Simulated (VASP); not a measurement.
# LaAs (Fm-3m) in VASP: single point with PBEsol

Aim: the single point of LaAs with PBEsol.

All numbers are computed with VASP 6.6.1; they aren't measurements. Logs are shortened: lines on timing, memory, paths and dates and some standing lists are left out, and cuts for length are marked.

## 1. The cell of the first run

It takes space group Fm-3m (No. 225, cubic). Conventional cell: a = 6.148 Å, b = 6.148 Å, c = 6.148 Å, α = 90.00°, β = 90.00°, γ = 90.00°. Within 4.0 Å of La (site symmetry m-3m) lie 6 As at 3.07 Å. As (site symmetry m-3m) has 6 La at 3.07 Å within 4.0 Å.

## 2. Single point, PBEsol (29.05 Å³/atom)

INCAR

```
SYSTEM = LaAs
ALGO     = Normal         ! electronic algorithm
EDIFF    = 1E-6           ! SCF threshold, eV
ENCUT    = 500            ! plane-wave cutoff, eV
GGA      = PS             ! functional
GGA_COMPAT= .FALSE.      
ISIF     = 2              ! what is computed and relaxed
ISMEAR   = 0              ! smearing method
LASPH    = .TRUE.         ! aspherical terms in the spheres
LCHARG   = .FALSE.        ! write CHGCAR
LMAXMIX  = 6              ! l up to which the mixer works
LREAL    = .FALSE.        ! projectors in reciprocal space
LWAVE    = .FALSE.        ! write WAVECAR
NBANDS   = 15             ! bands
NELM     = 200            ! most SCF steps
PREC     = Accurate       ! precision mode
SIGMA    = 0.05           ! smearing width, eV
```

KPOINTS

```
k-points
0
G
  10 10 10
  0 0 0
```

POSCAR

```
LaAs
1.0
    0.0000000000      3.0740494400      3.0740494400
    3.0740494400      0.0000000000      3.0740494400
    3.0740494400      3.0740494400      0.0000000000
La As
1 1
Direct
    0.5000000000      0.5000000000      0.5000000000
    0.0000000000      0.0000000000      0.0000000000
```

Potentials or basis: VASP PAW PBE potentials, release 64 (La, As).

On the command line:

```sh
$ cat potpaw_PBE.64/La/POTCAR potpaw_PBE.64/As/POTCAR > POTCAR
$ mpirun -np 1 vasp_std > vasp.out
```

OUTCAR:

```text
SYSTEM = LaAs
   EDIFF = 1E-6
   ENCUT = 500
   GGA = PS
   ISIF = 2
   ISMEAR = 0
   LASPH = .TRUE.
   LREAL = .FALSE.
   NELM = 200
   PREC = Accurate

 ion  position               nearest neighbor table
   1  0.500  0.500  0.500-   2 3.07   2 3.07   2 3.07   2 3.07   2 3.07   2 3.07
   2  0.000  0.000  0.000-   1 3.07   1 3.07   1 3.07   1 3.07   1 3.07   1 3.07

  LATTYP: Found a face centered cubic cell.
 ALAT       =     6.1480988800

  Lattice vectors:

 A1 = (   0.0000000000,   3.0740494400,   3.0740494400)
 A2 = (   3.0740494400,   0.0000000000,   3.0740494400)
 A3 = (   3.0740494400,   3.0740494400,   0.0000000000)

Analysis of symmetry for initial positions (statically):
=====================================================================
 Subroutine PRICEL returns:
 Original cell was already a primitive cell.

 Routine SETGRP: Setting up the symmetry group for a
 face centered cubic supercell.

 Subroutine GETGRP returns: Found 48 space group operations
 (whereof 48 operations were pure point group operations)
 out of a pool of 48 trial point group operations.

The static configuration has the point symmetry O_h .

Analysis of symmetry for dynamics (positions and initial velocities):
=====================================================================
 Subroutine PRICEL returns:
 Original cell was already a primitive cell.

 Routine SETGRP: Setting up the symmetry group for a
 face centered cubic supercell.

 Subroutine GETGRP returns: Found 48 space group operations
 (whereof 48 operations were pure point group operations)
 out of a pool of 48 trial point group operations.

The dynamic configuration has the point symmetry O_h .

 Subroutine INISYM returns: Found 48 space group operations
 (whereof 48 operations are pure point group operations),
 and found     1 'primitive' translations

----------------------------------------------------------------------------------------

                                     Primitive cell

  volume of cell :      58.0982

  direct lattice vectors                    reciprocal lattice vectors
     0.000000000  3.074049440  3.074049440    -0.162651906  0.162651906  0.162651906
     3.074049440  0.000000000  3.074049440     0.162651906 -0.162651906  0.162651906
     3.074049440  3.074049440  0.000000000     0.162651906  0.162651906 -0.162651906

  length of vectors
     4.347362409  4.347362409  4.347362409     0.281721365  0.281721365  0.281721365

  position of ions in fractional coordinates (direct lattice)
     0.500000000  0.500000000  0.500000000
     0.000000000  0.000000000  0.000000000

  ion indices of the primitive-cell ions
   primitive index   ion index
                 1           1
                 2           2

----------------------------------------------------------------------------------------

 KPOINTS: k-points

Automatic generation of k-mesh.
 Grid dimensions read from file:
 generate k-points for:   10   10   10

 Generating k-lattice:

  Cartesian coordinates                     Fractional coordinates (reciprocal lattice)
    -0.016265191  0.016265191  0.016265191     0.100000000  0.000000000  0.000000000
     0.016265191 -0.016265191  0.016265191     0.000000000  0.100000000  0.000000000
     0.016265191  0.016265191 -0.016265191     0.000000000  0.000000000  0.100000000

  Length of vectors
     0.028172136  0.028172136  0.028172136

  Shift w.r.t. Gamma in fractional coordinates (k-lattice)
     0.000000000  0.000000000  0.000000000

 Subroutine IBZKPT returns following result:
 ===========================================

 Found     47 irreducible k-points:

 Following reciprocal coordinates:
            Coordinates               Weight
  0.000000  0.000000  0.000000      1.000000
  0.100000  0.000000  0.000000      8.000000
  0.200000  0.000000  0.000000      8.000000
  0.300000  0.000000  0.000000      8.000000
  0.400000  0.000000  0.000000      8.000000
  0.500000  0.000000  0.000000      4.000000
[... 16 lines left out ...]
  0.300000  0.300000  0.000000      6.000000
  0.400000  0.300000  0.000000     24.000000
 [... further k-points ...]
   k-points           NKPTS =     47   k-points in BZ     NKDIM =     47   number of bands    NBANDS=     15
   number of dos      NEDOS =    301   number of ions     NIONS =      2
   total plane-waves  NPLWV =  32768
   dimension x,y,z NGX =    32 NGY =   32 NGZ =   32
   dimension x,y,z NGXF=    64 NGYF=   64 NGZF=   64
   ions per type =               1   1
   NGX,Y,Z   is equivalent  to a cutoff of  12.24, 12.24, 12.24 a.u.
   NGXF,Y,Z  is equivalent  to a cutoff of  24.47, 24.47, 24.47 a.u.
 SYSTEM =  LaAs
   PREC   = accura    normal or accurate (medium, high low for compatibility)
   ISTART =      0    job   : 0-new  1-cont  2-samecut
   ICHARG =      2    charge: 1-file 2-atom 10-const
   ISPIN  =      1    spin polarized calculation?
   LNONCOLLINEAR =      F non collinear calculations
   LSORBIT =      F    spin-orbit coupling
   LASPH  =      T    aspherical Exc in radial PAW
   ENCUT  =  500.0 eV  36.75 Ry    6.06 a.u.   7.93  7.93  7.93*2*pi/ulx,y,z
   NELM   =    200;   NELMIN=  2; NELMDL= -5     # of ELM steps
   EDIFF  = 0.1E-05   stopping-criterion for ELM
   LREAL  =      F    real-space projection
[... 7 lines left out ...]
   TEBEG  =    0.0;   TEEND  =   0.0 temperature during run
   PSTRESS=    0.0 pullay stress
   NELECT =      16.0000    total number of electrons
   NUPDOWN=      -1.0000    fix difference up-down
   EMIN   =  10.00;   EMAX   =-10.00  energy-range for DOS
   EFERMI =   0.00;   METHOD = LEGACY
   ISMEAR =     0;   SIGMA  =   0.05  broadening in eV -4-tet -1-fermi 0-gaus
   EFERMI_NEDOS =   21; number of points for ismear=-14 and -15
   IALGO  =     38    algorithm
   IMIX   =      4    mixing-type and parameters
     AMIX     =   0.40;   BMIX     =  1.00
     AMIX_MAG =   1.60;   BMIX_MAG =  1.00
  volume/ion in A,a.u.               =      29.05       196.03
  Fermi-wavevector in a.u.,A,eV,Ry     =   1.065109  2.012764 15.435222  1.134457
  Thomas-Fermi vector in A             =   2.200650
   LORBIT       =      0    0 simple, 1 ext, 2 COOP (PROOUT), +10 PAW based schemes
   GGA     = PS    functional components
   LHFCALC =     F    Hartree Fock is set to
   AEXX    =    0.0000 exact exchange contribution
   IVDW    =     0    specifies the selected vdW correction
   LEPSILON=     F    determine dielectric tensor
   LRPA    =     F    only Hartree local field effects (RPA)
 non-spin polarized calculation
 Gauss-broadening in eV      SIGMA  =   0.05
  energy-cutoff  :      500.00
  volume of cell :       58.10
 maximum number of plane-waves:      1490
   NGX = 15   NGY = 15   NGZ = 15

 number of electron      16.0000001 magnetization

 Free energy of the ion-electron system (eV)
  ---------------------------------------------------
  ext. energy  EPLUGINS =         0.00000000
  ---------------------------------------------------
  free energy    TOTEN  =       -13.52984892 eV

  energy without entropy =      -13.52942334  energy(sigma->0) =      -13.52963613

 E-fermi :   5.8357     XC(G=0):  -9.7843

 val. band max:        5.8297530315   @ k =   0.1000   0.1000   0.0000
 cond. band min:       6.0030959913   @ k =   0.0000   0.0000   0.0000
 fundamental gap:      0.1733429598
 Fermi energy:         5.8357277387

 k-point     1 :       0.0000    0.0000    0.0000
  band No.  band energies     occupation
      1     -26.1292      2.00000
      2      -9.6866      2.00000
      3      -9.6866      2.00000
      4      -9.6866      2.00000
      5      -4.0010      2.00000
      6       6.0031      0.00000
      7       6.0031      0.00000
      8       6.0031      0.00000
      9       7.4919      0.00000
     10       7.4919      0.00000
     11       7.4919      0.00000
     12       8.3347      0.00000
     13       8.3987      0.00000
     14       8.3987      0.00000
     15       8.8684      0.00000

 k-point     2 :       0.1000    0.0000    0.0000
  band No.  band energies     occupation
      1     -26.1255      2.00000
      2      -9.7532      2.00000
      3      -9.6900      2.00000
      4      -9.6900      2.00000
      5      -3.8775      2.00000
      6       5.4602      2.00000
      7       5.6869      1.99997
      8       5.6869      1.99997
      9       7.5043      0.00000
     10       7.6286      0.00000
     11       7.6286      0.00000
     12       8.4698      0.00000
     13       8.5448      0.00000
     14       8.5448      0.00000
     15       8.8696      0.00000

 k-point     3 :       0.2000    0.0000    0.0000
  band No.  band energies     occupation
      1     -26.1159      2.00000
      2      -9.9181      2.00000
      3      -9.6990      2.00000
      4      -9.6990      2.00000
      5      -3.5545      2.00000
      6       4.4711      2.00000
      7       5.1080      2.00000
      8       5.1080      2.00000
      9       7.5499      0.00000
     10       7.9444      0.00000
     11       7.9444      0.00000
     12       8.6608      0.00000
     13       8.6760      0.00000
     14       8.6760      0.00000
     15       8.8728      0.00000

 k-point     4 :       0.3000    0.0000    0.0000
  band No.  band energies     occupation
      1     -26.1039      2.00000
      2     -10.1064      2.00000
      3      -9.7099      2.00000
      4      -9.7099      2.00000
      5      -3.1473      2.00000
      6       3.5552      2.00000
      7       4.6011      2.00000
      8       4.6011      2.00000
      9       7.7465      0.00000
     10       8.2730      0.00000
     11       8.2730      0.00000
     12       8.7253      0.00000
     13       8.7253      0.00000
     14       8.7668      0.00000
     15       8.8767      0.00000
[... 307 lines left out ...]
 k-point    22 :      -0.2000    0.2000    0.0000
  band No.  band energies     occupation
      1     -26.0998      2.00000
      2     -10.0701      2.00000
      3      -9.8144      2.00000
      4      -9.7014      2.00000
      5      -3.1522      2.00000
      6       3.5006      2.00000
      7       4.4281      2.00000
      8       4.9844      2.00000
      9       7.8786      0.00000
     10       8.0797      0.00000
     11       8.4958      0.00000
     12       8.5935      0.00000
     13       8.7508      0.00000
     14       8.7672      0.00000
     15       8.8578      0.00000

 k-point    23 :       0.3000    0.3000    0.0000
  band No.  band energies     occupation
      1     -26.0957      2.00000
      2     -10.0170      2.00000
      3      -9.7967      2.00000
      4      -9.7967      2.00000
      5      -3.4326      2.00000
      6       3.7956      2.00000
      7       5.5860      2.00000
      8       5.5860      2.00000
      9       6.1233      0.00000
     10       8.5601      0.00000
     11       8.5934      0.00000
     12       8.5934      0.00000
     13       8.6267      0.00000
     14       8.7510      0.00000
     15       9.1279      0.00000

 k-point    24 :       0.4000    0.3000    0.0000
  band No.  band energies     occupation
      1     -26.0880      2.00000
      2     -10.0736      2.00000
      3      -9.8294      2.00000
      4      -9.8131      2.00000
      5      -3.4089      2.00000
      6       3.9610      2.00000
      7       5.1687      2.00000
      8       5.4244      2.00000
      9       6.3508      0.00000
     10       8.5765      0.00000
     11       8.6077      0.00000
     12       8.6558      0.00000
     13       8.6608      0.00000
     14       8.7814      0.00000
     15       8.9969      0.00000

 [... further k-points ...]
[... 5 lines left out ...]
  --------------------------------------------------------------------------------------
  -------------------------------------------------------------------------------------
  Total       -0.4591281     -0.4591281     -0.4591281      0.0000000      0.0000000      0.0000000
  in kB      -12.6614057    -12.6614057    -12.6614057      0.0000000      0.0000000      0.0000000
  external PRESSURE =     -12.6614057 kB  Pullay stress =       0.0000000 kB

 VOLUME and BASIS-vectors are now :
 -----------------------------------------------------------------------------
  energy-cutoff  :      500.00
  volume of cell :       58.10
      direct lattice vectors                 reciprocal lattice vectors
     0.000000000  3.074049440  3.074049440    -0.162651906  0.162651906  0.162651906
     3.074049440  0.000000000  3.074049440     0.162651906 -0.162651906  0.162651906
     3.074049440  3.074049440  0.000000000     0.162651906  0.162651906 -0.162651906

 POSITION                                       TOTAL-FORCE (eV/Angst)
 -----------------------------------------------------------------------------------
      3.07405      3.07405      3.07405         0.000000      0.000000      0.000000
      0.00000      0.00000      0.00000        -0.000000     -0.000000     -0.000000
 -----------------------------------------------------------------------------------
    total drift:                                0.000000     -0.000000      0.000000

  FREE ENERGIE OF THE ION-ELECTRON SYSTEM (eV)
  ---------------------------------------------------
  free  energy   TOTEN  =       -13.5298489194 eV

  energy  without entropy=      -13.5294233378  energy(sigma->0) =      -13.52963613
```

Run time: 40 s. Hardware: 1 thread of Intel Xeon (Emerald Rapids), shared host; peak memory 0.21 GiB.

Results:

* Free energy: -13.5298 eV
* Pressure: -1.3 GPa
* Band gap on the k mesh: zero (bands 8 and 9 overlap by 0.30 eV)

Caveat: semilocal functionals underestimate gaps, and a narrow one can read as zero; the PAW data sets were made with another functional, which shifts forces and pressure a little; spin-orbit coupling is left out, which moves the levels of the heavy elements.

The gap in the log of VASP goes by the Fermi energy; the results here count the filled bands.